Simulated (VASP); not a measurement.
MgO in VASP 6.6.1, single-point calculation

INCAR

```
SIGMA = 0.02
ISIF = 2
NSW = 0
LCHARG = .FALSE.
ISMEAR = -5
LWAVE = .FALSE.
GGA = PE
ENCUT = 520
PREC = Accurate
LREAL = .FALSE.
LASPH = .TRUE.
NELM = 52
EDIFF = 1E-7
IBRION = -1
NBANDS = 16
```

KPOINTS

```
KPOINTS created by Atomic Simulation Environment
0
Gamma
2 1 1
0 0 0
```

POSCAR

```
Mg O
 1.0000000000000000
     3.2882172281021651   -0.0000000000288675    0.0000000000000000
    -1.6441086140260825    2.8476796527125590    0.0000000000000000
     0.0000000000000000    0.0000000000000000    4.8833352865000004
 Mg  O
   2   2
Cartesian
  0.0000000000166668  1.8984531017987503 -0.0739727679191212
  1.6441086140594161  0.9492265508849416  2.3676948753308795
  0.0000000000166668  1.8984531017987503  1.9052235003566216
  1.6441086140594161  0.9492265508849416  4.3468911436066229
```

The recommended PBE PAW datasets give the neutral cell 16 valence electrons.

Command

```
mpirun -np 1 vasp_std
```

Standard output (part)

```
POSCAR found type information on POSCAR MgO
 POSCAR found :  2 types and       4 ions
 LDA part: xc-table for (Slater+PW92), standard interpolation
|     Your reciprocal lattice and k-lattice belong to different lattice       |
|     classes:                                                                |
|        The reciprocal lattice is hexagonal,                                 |
|        whereas your k-lattice is simple orthorhombic.                       |
|     Results are often still useful ...                                      |
|     EEEEEEE  RRRRRR   RRRRRR   OOOOOOO  RRRRRR      ###     ###     ###     |
|     E        R     R  R     R  O     O  R     R     ###     ###     ###     |
|     E        R     R  R     R  O     O  R     R     ###     ###     ###     |
|     EEEEE    RRRRRR   RRRRRR   O     O  RRRRRR       #       #       #      |
|     E        R    R   R    R   O     O  R    R      ###     ###     ###     |
|     EEEEEEE  R     R  R     R  OOOOOOO  R     R     ###     ###     ###     |
|     IBZKPT: tetrahedron method fails for NKPT<4. NKPT = 2                   |
|       ---->  I REFUSE TO CONTINUE WITH THIS SICK JOB ... BYE!!! <----       |
```

VASP stopped before the first electronic step.

Q: What is wrong with this input?

A: Tetrahedra on too few k points. VASP stopped before the first electronic step.

Time and hardware: the VASP run behind this (4 atoms in its input) lasted 0.8 s of wall time on one MPI rank of Intel Xeon Platinum 8488C. The host was shared with other jobs, which can slow a run.
